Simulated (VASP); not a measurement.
# Pd in VASP: single point with PBE+D3(BJ)

Aim: the single point of Pd with PBE+D3(BJ).

Program: VASP 6.6.1. These are calculated values, not measurements. Logs are shortened: lines on timing, memory, paths and dates and some standing lists are left out, and cuts for length are marked.

## Step 1: The cell of the first run

The cell holds a slab with vacuum, 28 atoms: a = 7.100 Å, b = 7.100 Å, c = 27.784 Å, α = 90.00°, β = 90.00°, γ = 120.00°.

## Step 2: Single point, PBE+D3(BJ)

File INCAR:

```
SYSTEM = Pd
ALGO = Normal
EDIFF = 1E-7
ENCUT = 520
GGA = PE
ISIF = 2
ISMEAR = -1
IVDW = 12
KPAR = 2
LASPH = .True.
LCHARG = .False.
LREAL = Auto
LWAVE = .False.
NBANDS = 160
NCORE = 2
NELM = 60
PREC = Accurate
SIGMA = 0.1
```

File KPOINTS:

```
k-points
0
Gamma
  3 3 1
  0 0 0
```

File POSCAR:

```
Pd
1.0
    7.1000000000      0.0000000000      0.0000000000
   -3.5500000000      6.1487800000      0.0000000000
    0.0000000000      0.0000000000     27.7842800000
Pd
28
Direct
    0.4779800000      0.0942400000      0.2697500000
    0.7134800000      0.1442600000      0.3509800000
    0.2359600000      0.0462900000      0.4348900000
    0.4738800000      0.0959100000      0.5186700000
    0.6182800000      0.5231800000      0.2703400000
    0.8554500000      0.5711500000      0.3514900000
    0.3810100000      0.4761900000      0.4348100000
    0.6204000000      0.5252800000      0.5187200000
    0.1911900000      0.2369800000      0.2698900000
    0.4270400000      0.2852800000      0.3520000000
    0.9523700000      0.1905200000      0.4343000000
    0.1900400000      0.2385000000      0.5189600000
    0.7605200000      0.9527600000      0.2705300000
    0.0008900000      0.9996900000      0.3514900000
    0.5229000000      0.9059600000      0.4343800000
    0.7606300000      0.9525800000      0.5186600000
    0.3340000000      0.6676700000      0.2700400000
    0.5700000000      0.7124300000      0.3516800000
    0.0928200000      0.6176300000      0.4347300000
    0.3325300000      0.6667700000      0.5167300000
    0.9047200000      0.3829900000      0.2701200000
    0.1428300000      0.4293700000      0.3517800000
    0.6656300000      0.3330500000      0.4344100000
    0.9031800000      0.3786200000      0.5185500000
    0.0485600000      0.8109500000      0.2700500000
    0.2826200000      0.8566400000      0.3521100000
    0.8081300000      0.7626000000      0.4345200000
    0.0464600000      0.8088800000      0.5189700000
```

Potentials or basis: VASP PAW PBE potentials, release 64 (Pd).

The run is started by

```sh
$ cat potpaw_PBE.64/Pd/POTCAR > POTCAR
$ mpirun -np 4 vasp_std > vasp.out
```

OUTCAR:

```text
SYSTEM = Pd
   EDIFF = 1E-7
   ENCUT = 520
   GGA = PE
   ISIF = 2
   ISMEAR = -1
   IVDW = 12
   LASPH = .True.
   LREAL = Auto
   NELM = 60
   PREC = Accurate
 IVDW          = 12

 ion  position               nearest neighbor table
   1  0.478  0.094  0.270-  13 2.65  17 2.67  21 2.68  25 2.68   5 2.69   9 2.69   2 2.72  26 2.77
                            10 2.77
   2  0.713  0.144  0.351-   6 2.67  10 2.68  22 2.69  26 2.70  14 2.70  18 2.70  13 2.72   1 2.72
                            21 2.73  23 2.78  15 2.79  11 2.79
   3  0.236  0.046  0.435-  11 2.68  27 2.68  15 2.68  19 2.68   7 2.69  23 2.69  26 2.77  14 2.78
                            10 2.78   4 2.79  28 2.80  12 2.81
   4  0.474  0.096  0.519-  12 2.67  28 2.68  24 2.68   8 2.68  20 2.69  16 2.69   3 2.79  23 2.81
                            15 2.81
   5  0.618  0.523  0.270-  21 2.67   9 2.68  17 2.68   1 2.69  13 2.69  25 2.70   6 2.73  18 2.74
                            10 2.75
   6  0.855  0.571  0.351-  18 2.67   2 2.67  26 2.68  14 2.68  10 2.68  22 2.69   5 2.73  21 2.74
                            25 2.75  23 2.78  27 2.78  19 2.78
   7  0.381  0.476  0.435-  27 2.68  23 2.68  11 2.68   3 2.69  19 2.69  15 2.69  20 2.76  10 2.77
                            18 2.77  22 2.78   8 2.80  12 2.80
   8  0.620  0.525  0.519-  28 2.67  16 2.68   4 2.68  24 2.68  20 2.69  12 2.69  27 2.80   7 2.80
                            23 2.81
   9  0.191  0.237  0.270-  25 2.67   5 2.68   1 2.69  13 2.69  17 2.70  21 2.71  14 2.74  10 2.75
                            22 2.76
  10  0.427  0.285  0.352-  14 2.67  18 2.67   2 2.68  22 2.68  26 2.68   6 2.68   5 2.75   9 2.75
                            23 2.77   7 2.77   1 2.77   3 2.78
  11  0.952  0.191  0.434-   3 2.68  19 2.68  27 2.68   7 2.68  15 2.69  23 2.69  22 2.77  14 2.78
                             2 2.79  24 2.80  16 2.81  12 2.81
[... 17 lines left out ...]
                            15 2.77
  21  0.905  0.383  0.270-   5 2.67   1 2.68  25 2.68  17 2.69  13 2.69   9 2.71   2 2.73   6 2.74
                            22 2.75
  22  0.143  0.429  0.352-  18 2.67  26 2.68  10 2.68   2 2.69   6 2.69  14 2.69  21 2.75  17 2.75
                             9 2.76  11 2.77  19 2.77   7 2.78
  23  0.666  0.333  0.434-  15 2.67  19 2.67   7 2.68  11 2.69  27 2.69   3 2.69  10 2.77   6 2.78
                             2 2.78  24 2.81   4 2.81   8 2.81
  24  0.903  0.379  0.519-  16 2.67  12 2.68   4 2.68   8 2.68  20 2.69  28 2.69  19 2.80  11 2.80
                            23 2.81
  25  0.049  0.811  0.270-   9 2.67  21 2.68  17 2.68   1 2.68  13 2.69   5 2.70  14 2.74  26 2.74
                             6 2.75
  26  0.283  0.857  0.352-  14 2.66   6 2.68  22 2.68  10 2.68   2 2.70  18 2.70  25 2.74  17 2.76
                             3 2.77  15 2.77   1 2.77  19 2.77
  27  0.808  0.763  0.435-   7 2.68   3 2.68  11 2.68  15 2.68  19 2.69  23 2.69  18 2.77  14 2.78
                             6 2.78   8 2.80  16 2.80  28 2.81
  28  0.046  0.809  0.519-   8 2.67   4 2.68  20 2.68  16 2.69  12 2.69  24 2.69   3 2.80  19 2.81
                            27 2.81

  LATTYP: Found a hexagonal cell.
 ALAT       =     7.1000000000
 C/A-ratio  =     3.9132788732

  Lattice vectors:

 A1 = (   7.1000000000,   0.0000000000,   0.0000000000)
 A2 = (  -3.5500000000,   6.1487800000,   0.0000000000)
 A3 = (   0.0000000000,   0.0000000000,  27.7842800000)

Analysis of symmetry for initial positions (statically):
=====================================================================
 Subroutine PRICEL returns:
 Original cell was already a primitive cell.

 Routine SETGRP: Setting up the symmetry group for a
 hexagonal supercell.

 Subroutine GETGRP returns: Found  1 space group operations
 (whereof  1 operations were pure point group operations)
 out of a pool of 24 trial point group operations.

The static configuration has the point symmetry C_1 .

Analysis of symmetry for dynamics (positions and initial velocities):
=====================================================================
 Subroutine PRICEL returns:
 Original cell was already a primitive cell.

 Routine SETGRP: Setting up the symmetry group for a
 hexagonal supercell.

 Subroutine GETGRP returns: Found  1 space group operations
 (whereof  1 operations were pure point group operations)
 out of a pool of 24 trial point group operations.

The dynamic configuration has the point symmetry C_1 .

 Subroutine INISYM returns: Found  1 space group operations
 (whereof  1 operations are pure point group operations),
 and found     1 'primitive' translations

----------------------------------------------------------------------------------------

                                     Primitive cell

  volume of cell :    1212.9599

  direct lattice vectors                    reciprocal lattice vectors
     7.100000000  0.000000000  0.000000000     0.140845070  0.081316944  0.000000000
    -3.550000000  6.148780000  0.000000000     0.000000000  0.162633888  0.000000000
     0.000000000  0.000000000 27.784280000     0.000000000  0.000000000  0.035991575

  length of vectors
     7.100000000  7.099999682 27.784280000     0.162633881  0.162633888  0.035991575

  position of ions in fractional coordinates (direct lattice)
     0.477980000  0.094240000  0.269750000
     0.713480000  0.144260000  0.350980000
     0.235960000  0.046290000  0.434890000
     0.473880000  0.095910000  0.518670000
     0.618280000  0.523180000  0.270340000
     0.855450000  0.571150000  0.351490000
[... 20 lines left out ...]
     0.808130000  0.762600000  0.434520000
     0.046460000  0.808880000  0.518970000

  ion indices of the primitive-cell ions
   primitive index   ion index
                 1           1
                 2           2
                 3           3
                 4           4
                 5           5
                 6           6
[... 20 lines left out ...]
                27          27
                28          28

----------------------------------------------------------------------------------------

 KPOINTS: k-points

Automatic generation of k-mesh.
 Grid dimensions read from file:
 generate k-points for:    3    3    1

 Generating k-lattice:

  Cartesian coordinates                     Fractional coordinates (reciprocal lattice)
     0.046948357  0.027105648  0.000000000     0.333333333  0.000000000  0.000000000
     0.000000000  0.054211296  0.000000000     0.000000000  0.333333333  0.000000000
     0.000000000  0.000000000  0.035991575     0.000000000  0.000000000  1.000000000

  Length of vectors
     0.054211294  0.054211296  0.035991575

  Shift w.r.t. Gamma in fractional coordinates (k-lattice)
     0.000000000  0.000000000  0.000000000

 Subroutine IBZKPT returns following result:
 ===========================================

 Found      5 irreducible k-points:

 Following reciprocal coordinates:
            Coordinates               Weight
  0.000000  0.000000  0.000000      1.000000
  0.333333 -0.000000  0.000000      2.000000
  0.000000  0.333333  0.000000      2.000000
 -0.333333  0.333333  0.000000      2.000000
  0.333333  0.333333  0.000000      2.000000
   k-points           NKPTS =      5   k-points in BZ     NKDIM =      5   number of bands    NBANDS=    160
   number of dos      NEDOS =    301   number of ions     NIONS =     28
   total plane-waves  NPLWV = 612360
   dimension x,y,z NGX =    54 NGY =   54 NGZ =  210
   dimension x,y,z NGXF=   108 NGYF=  108 NGZF=  420
   ions per type =              28
   NGX,Y,Z   is equivalent  to a cutoff of  12.64, 12.64, 12.57 a.u.
   NGXF,Y,Z  is equivalent  to a cutoff of  25.29, 25.29, 25.13 a.u.
 SYSTEM =  Pd
   PREC   = accura    normal or accurate (medium, high low for compatibility)
   ISTART =      0    job   : 0-new  1-cont  2-samecut
   ICHARG =      2    charge: 1-file 2-atom 10-const
   ISPIN  =      1    spin polarized calculation?
   LNONCOLLINEAR =      F non collinear calculations
   LSORBIT =      F    spin-orbit coupling
   LASPH  =      T    aspherical Exc in radial PAW
   ENCUT  =  520.0 eV  38.22 Ry    6.18 a.u.  13.20 13.20 51.66*2*pi/ulx,y,z
   NELM   =     60;   NELMIN=  2; NELMDL= -5     # of ELM steps
   EDIFF  = 0.1E-06   stopping-criterion for ELM
   LREAL  =      T    real-space projection
   EDIFFG = 0.1E-05   stopping-criterion for IOM
   NSW    =      0    number of steps for IOM
   IBRION =     -1    ionic relax: 0-MD 1-quasi-New 2-CG
   NFREE  =      0    steps in history (QN), initial steepest desc. (CG)
   ISIF   =      2    stress and relaxation
   ISYM   =      2    0-nonsym 1-usesym 2-fastsym
   POTIM  = 0.5000    time-step for ionic-motion
   TEBEG  =    0.0;   TEEND  =   0.0 temperature during run
   PSTRESS=    0.0 pullay stress
   NELECT =     280.0000    total number of electrons
   NUPDOWN=      -1.0000    fix difference up-down
   EMIN   =  10.00;   EMAX   =-10.00  energy-range for DOS
   EFERMI =   0.00;   METHOD = LEGACY
   ISMEAR =    -1;   SIGMA  =   0.10  broadening in eV -4-tet -1-fermi 0-gaus
   EFERMI_NEDOS =   21; number of points for ismear=-14 and -15
   IALGO  =     38    algorithm
   IMIX   =      4    mixing-type and parameters
     AMIX     =   0.40;   BMIX     =  1.00
     AMIX_MAG =   1.60;   BMIX_MAG =  1.00
  volume/ion in A,a.u.               =      43.32       292.34
  Fermi-wavevector in a.u.,A,eV,Ry     =   1.004258  1.897773 13.721944  1.008534
  Thomas-Fermi vector in A             =   2.136862
   LORBIT       =      0    0 simple, 1 ext, 2 COOP (PROOUT), +10 PAW based schemes
   GGA     = PE    functional components
   LHFCALC =     F    Hartree Fock is set to
   AEXX    =    0.0000 exact exchange contribution
   IVDW    =    12    specifies the selected vdW correction
   LEPSILON=     F    determine dielectric tensor
   LRPA    =     F    only Hartree local field effects (RPA)
 non-spin polarized calculation
  energy-cutoff  :      520.00
  volume of cell :     1212.96
 maximum number of plane-waves:     32679
 NGX is ok and might be reduce to    54
   NGX = 27   NGY = 27   NGZ =103

 number of electron     280.0000013 magnetization

 Free energy of the ion-electron system (eV)
  ---------------------------------------------------
  ext. energy  EPLUGINS =         0.00000000
  ---------------------------------------------------
  free energy    TOTEN  =      -139.05461837 eV

  energy without entropy =     -137.41042510  energy(sigma->0) =     -138.23252174

 E-fermi :  -0.1512     XC(G=0):  -5.0446

 val. band max:       -0.1894535302   @ k =   0.3333  -0.0000   0.0000
 cond. band min:      -0.1228445138   @ k =   0.3333   0.3333   0.0000
 fundamental gap:      0.0666090164
 Fermi energy:        -0.1511735067

 k-point     1 :       0.0000    0.0000    0.0000
  band No.  band energies     occupation
      1      -7.0360      2.00000
      2      -6.0241      2.00000
      3      -5.5146      2.00000
      4      -5.3650      2.00000
      5      -4.8984      2.00000
      6      -4.8946      2.00000
[... 764 lines left out ...]
    151       1.8557      0.00000
    152       1.8586      0.00000
 [bands above 152 left out]

------------------------ aborting loop because EDIFF is reached ----------------------------------------

 Edisp (eV)  -14.51622

 E8    (eV) :    -6.6492

  FORCE on cell =-STRESS in cart. coord.  units (eV):
  Direction    XX          YY          ZZ          XY          YZ          ZX
  --------------------------------------------------------------------------------------
  -------------------------------------------------------------------------------------
  Total      10.23517    10.12971     2.30992     0.00209     0.03776     0.07736
  in kB      13.51946    13.38015     3.05113     0.00276     0.04988     0.10219
  external pressure =        9.98 kB  Pullay stress =        0.00 kB

 VOLUME and BASIS-vectors are now :
 -----------------------------------------------------------------------------
  energy-cutoff  :      520.00
  volume of cell :     1212.96
      direct lattice vectors                 reciprocal lattice vectors
     7.100000000  0.000000000  0.000000000     0.140845070  0.081316944  0.000000000
    -3.550000000  6.148780000  0.000000000     0.000000000  0.162633888  0.000000000
     0.000000000  0.000000000 27.784280000     0.000000000  0.000000000  0.035991575

 POSITION                                       TOTAL-FORCE (eV/Angst)
 -----------------------------------------------------------------------------------
      3.05911      0.57946      7.49481        -0.204311      0.082430     -0.230399
      4.55358      0.88702      9.75173         0.083544     -0.147073      0.485598
      1.51099      0.28463     12.08311         0.020490      0.056985      0.093902
      3.02407      0.58973     14.41087         0.095962     -0.027791     -0.108229
      2.53250      3.21692      7.51120         0.003811      0.029361     -0.323605
      4.04611      3.51188      9.76590         0.046728      0.012477      0.365619
[... 20 lines left out ...]
      3.03049      4.68906     12.07283         0.039367     -0.041572      0.090904
     -2.54166      4.97363     14.41921        -0.002899      0.019335     -0.131401
 -----------------------------------------------------------------------------------
    total drift:                                0.000245     -0.007025      0.011782

  FREE ENERGIE OF THE ION-ELECTRON SYSTEM (eV)
  ---------------------------------------------------
  free  energy   TOTEN  =      -153.5708399561 eV

  energy  without entropy=     -151.9266466883  energy(sigma->0) =     -152.74874332
```

Run time: 24 min. Hardware: 4 MPI ranks of Intel Xeon Platinum 8259CL at 2.50GHz (Skylake/Cascade Lake), shared host; peak memory 0.88 GiB.

Results:

```
Free energy                : -153.5708 eV
Largest force              : 0.514 eV/Å
Band gap on the k mesh     : zero (bands 140 and 141 overlap by 0.15 eV)
Dispersion energy per atom : -0.518 eV
```

Forces in eV/Å, atoms in the order of the input:
```
Pd  -0.204  0.082 -0.230
Pd   0.084 -0.147  0.486
Pd   0.020  0.057  0.094
Pd   0.096 -0.028 -0.108
Pd   0.004  0.029 -0.324
Pd   0.047  0.012  0.366
Pd  -0.040 -0.035  0.008
Pd  -0.072 -0.071 -0.112
Pd  -0.102  0.096 -0.231
Pd   0.036 -0.034  0.224
Pd  -0.053 -0.014  0.088
Pd  -0.010 -0.014 -0.135
Pd   0.188 -0.009 -0.345
Pd  -0.241  0.041  0.341
Pd   0.047 -0.016  0.003
Pd   0.019 -0.008 -0.135
Pd  -0.034 -0.117 -0.230
Pd  -0.072  0.204  0.333
Pd  -0.011  0.047  0.008
Pd  -0.006  0.005  0.128
Pd   0.141 -0.041 -0.320
Pd  -0.038 -0.071  0.230
Pd  -0.002  0.000  0.110
Pd  -0.030  0.097 -0.108
Pd  -0.034 -0.062 -0.290
Pd   0.229  0.018  0.190
Pd   0.039 -0.042  0.091
Pd  -0.003  0.019 -0.131
```

Levels at points of the mesh, in eV from the Fermi level:
| k point | band 139 | band 140 | band 141 | band 142 | band 143 | band 144 | band 145 | band 146 |
| --- | --- | --- | --- | --- | --- | --- | --- | --- |
| (0.00, 0.00, 0.00) | 0.08 | 0.08 | 0.08 | 0.09 | 0.09 | 0.26 | 1.15 | 1.26 |

Caveat: there is no dipole correction, which matters where the two faces differ.

The gap in the log of VASP goes by the Fermi energy; the results here count the filled bands.